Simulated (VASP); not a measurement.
These are vdW-DF2, VASP's PBE PAW potentials (set 64) (plane waves; VASP) values and carry that method's errors.

VASP ran on this input.

POSCAR:
```
NbN
1
    0.0000000000     2.2364758756     2.2364758756
    2.2364758756     0.0000000000     2.2364758756
    2.2364758756     2.2364758756     0.0000000000
Nb N
1 1
Direct
  0.0000000000   0.0000000000   0.0000000000
  0.5000000000   0.5000000000   0.5000000000
```

**KPOINTS**
```
Automatic mesh
0
Gamma
14 14 14
0 0 0
```

### INCAR
```
! general
SYSTEM    =  NbN
PREC      =  Accurate
ENCUT     =  520
LREAL     =  .False.
LASPH     =  .True.

! electronic loop
EDIFF     =  1E-7
NELM      =  100
ALGO      =  Normal
LMAXMIX   =  4

! smearing
ISMEAR    =  1
SIGMA     =  0.1

! functional
GGA       =  ML
LUSE_VDW  =  .True.
AGGAC     =  0.0
ZAB_VDW   =  -1.8867

! ions
ISIF      =  2

! output
LWAVE     =  .False.
LCHARG    =  .False.
```

POTCAR, in this order: Nb_sv N (PBE.64 set). Program: vasp_std.

Output

File OSZICAR:
```
       N       E                     dE             d eps       ncg     rms          rms(c)
DAV:   1     0.173949533096E+03    0.17395E+03   -0.10479E+04  2712   0.145E+03
DAV:   2    -0.817822768677E+01   -0.18213E+03   -0.17544E+03  3139   0.496E+02
DAV:   3    -0.186947340777E+02   -0.10517E+02   -0.10039E+02  3755   0.101E+02
DAV:   4    -0.193064598806E+02   -0.61173E+00   -0.60636E+00  4147   0.243E+01
DAV:   5    -0.193295509610E+02   -0.23091E-01   -0.22958E-01  3890   0.377E+00    0.137E+01
DAV:   6    -0.150783772404E+02    0.42512E+01   -0.22332E+01  4151   0.427E+01    0.514E+00
DAV:   7    -0.148292440117E+02    0.24913E+00   -0.15972E+00  4055   0.139E+01    0.270E+00
DAV:   8    -0.148305217762E+02   -0.12778E-02   -0.19850E-01  4165   0.510E+00    0.822E-01
DAV:   9    -0.148268864792E+02    0.36353E-02   -0.22288E-02  4119   0.184E+00    0.396E-01
DAV:  10    -0.148278887398E+02   -0.10023E-02   -0.25901E-03  3451   0.636E-01    0.169E-01
DAV:  11    -0.148277730269E+02    0.11571E-03   -0.70702E-04  3784   0.295E-01    0.253E-02
DAV:  12    -0.148277903790E+02   -0.17352E-04   -0.53543E-05  3467   0.747E-02    0.146E-02
DAV:  13    -0.148277904570E+02   -0.78026E-07   -0.88769E-06  3864   0.275E-02    0.454E-03
DAV:  14    -0.148277905572E+02   -0.10023E-06   -0.50927E-07  3481   0.737E-03    0.190E-03
DAV:  15    -0.148277905887E+02   -0.31462E-07   -0.15675E-07  2627   0.393E-03
   1 F= -.14827791E+02 E0= -.14827701E+02  d E =-.269441E-03
```

### OUTCAR
```
------------------------ aborting loop because EDIFF is reached ----------------------------------------
  FORCE on cell =-STRESS in cart. coord.  units (eV):
  Direction    XX          YY          ZZ          XY          YZ          ZX
  --------------------------------------------------------------------------------------
  Total        1.1829974      1.1829974      1.1829974      0.0000000     -0.0000000     -0.0000000
  in kB       84.7172253     84.7172253     84.7172253      0.0000000     -0.0000000     -0.0000000
  external PRESSURE =      84.7172253 kB  Pullay stress =       0.0000000 kB
  volume of cell :       22.37
      direct lattice vectors                 reciprocal lattice vectors
     0.000000000  2.236475876  2.236475876    -0.223566015  0.223566015  0.223566015
     2.236475876  0.000000000  2.236475876     0.223566015 -0.223566015  0.223566015
     2.236475876  2.236475876  0.000000000     0.223566015  0.223566015 -0.223566015
  FREE ENERGIE OF THE ION-ELECTRON SYSTEM (eV)
  ---------------------------------------------------
  free  energy   TOTEN  =       -14.8277905887 eV

  energy  without entropy=      -14.8275211480  energy(sigma->0) =      -14.82770078
```
(Selected blocks of OUTCAR.)

**OUTCAR**
```
 val. band max:       13.2742268413   @ k =  -0.2857   0.3571   0.1429

 cond. band min:      13.2896338735   @ k =   0.0000   0.0000   0.0000


 Fermi energy:        13.2858383748

 k-point     1 :       0.0000    0.0000    0.0000
  band No.  band energies     occupation
      1     -43.3906      2.00000
      2     -19.0191      2.00000
      3     -19.0190      2.00000
      4     -19.0190      2.00000
      5      -3.8250      2.00000
      6      10.1447      2.00000
      7      10.1447      2.00000
      8      10.1447      2.00000
      9      11.4912      2.00000
     10      11.4912      2.00000
     11      11.4912      2.00000
     12      13.2896      0.93581
     13      13.2896      0.93576

 k-point     2 :       0.0714    0.0000    0.0000
  band No.  band energies     occupation
      1     -43.3856      2.00000
      2     -19.0629      2.00000
      3     -19.0229      2.00000
      4     -19.0229      2.00000
      5      -3.7291      2.00000
      6       9.6072      2.00000
      7       9.7400      2.00000
      8       9.7400      2.00000
      9      11.6596      2.00000
     10      11.6596      2.00000
     11      11.7733      2.00000
     12      13.7480     -0.00000
     13      13.7480     -0.00000

 k-point     3 :       0.1429    0.0000    0.0000
  band No.  band energies     occupation
      1     -43.3716      2.00000
      2     -19.1839      2.00000
      3     -19.0336      2.00000
      4     -19.0336      2.00000
      5      -3.4570      2.00000
      6       8.5789      2.00000
      7       8.9769      2.00000
      8       8.9769      2.00000
      9      12.0309      2.00000
     10      12.0309      2.00000
     11      12.1920      2.00000
     12      14.7861     -0.00000
     13      14.7861     -0.00000

 k-point     4 :       0.2143    0.0000    0.0000
  band No.  band energies     occupation
      1     -43.3513      2.00000
      2     -19.3544      2.00000
      3     -19.0490      2.00000
...
```

The compound is NbN in the rock salt structure, the cubic δ form, which competes with hexagonal ones. This cell is one point of a volume scan, at 0.97 of the reference volume. VASP warned that the highest band is occupied, so more bands are needed.
